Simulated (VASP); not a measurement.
VASP 6 on Pt, 36 atoms, PBE, 400 eV, 3×3×1 Γ-centred mesh, vasp_std. Each run had one machine to itself; times are medians of up to 3 turns, which differed by up to 2 %. Differences under about 10 % mean little, and other builds and machines will differ.

INCAR of the first run: PREC = Normal; ENCUT = 400; EDIFF = 1E-12; NELM = 9; ALGO = Normal; LREAL = Auto; LASPH = .TRUE.; ISMEAR = 1; SIGMA = 0.1; GGA = PE; LMAXMIX = 6; LWAVE = .FALSE.; LCHARG = .FALSE.; ISYM = 0; NELMIN = 9; NCORE = 1

| run | seconds an electronic step (mean of the last four of 9) |
|---|---|
| 48 ranks, NCORE = 1 | 2.1 |
| 48 ranks, NCORE = 2 | 1.2 |
| 48 ranks, NCORE = 4 | 0.94 |
| 48 ranks, NCORE = 8 | 0.86 |
| 48 ranks, NCORE = 16 | 0.87 |
| 48 ranks, NCORE = 24 | 0.95 |

On 48 cores the runs span a factor of 2.4.

The cell is a thin slab with vacuum, built from a generated structure.
